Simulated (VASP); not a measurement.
A convergence study with VASP on KTaO₃ (cubic perovskite): one setting is varied, all else stays as given below, so the limit is that of these other settings.

```yaml
crystal:
  lattice:
    - [3.99000, 0.00000, 0.00000]
    - [0.00000, 3.99000, 0.00000]
    - [0.00000, 0.00000, 3.99000]
  atoms:
    - { symbol: K, position: [0.00000, 0.00000, 0.00000] }
    - { symbol: Ta, position: [0.50000, 0.50000, 0.50000] }
    - { symbol: O, position: [0.50000, 0.00000, 0.50000] }
    - { symbol: O, position: [0.00000, 0.50000, 0.50000] }
    - { symbol: O, position: [0.50000, 0.50000, 0.00000] }
```

Method: LDA (Ceperley-Alder, Perdew-Zunger), VASP's LDA PAW potentials (set 64) (plane waves; VASP). The tightest run used: 700 eV cut-off, 10×10×10 Monkhorst-Pack mesh, Gaussian smearing of 0.050 eV, potentials K_sv Ta_pv O.

```
setting     E (eV/atom)  pressure (GPa)  irreducible k-points
----------  -----------  --------------  --------------------
2×2×2 mesh      -9.1437           -5.88                     1
3×3×3 mesh      -8.9826           -4.65                     4
4×4×4 mesh      -9.0163           -4.94                     4
```

Problem. These are the cheaper rows. Estimate the results at 10×10×10 mesh, and how far the last row shown lies from them.

Solution. 
```csv
quantity,tightest run,last row shown is off by
E (eV/atom),-9.0118,-0.0045
pressure (GPa),-4.91,-0.03
```

The compound is KTaO3 in the cubic perovskite structure. The cell was not relaxed at this level.
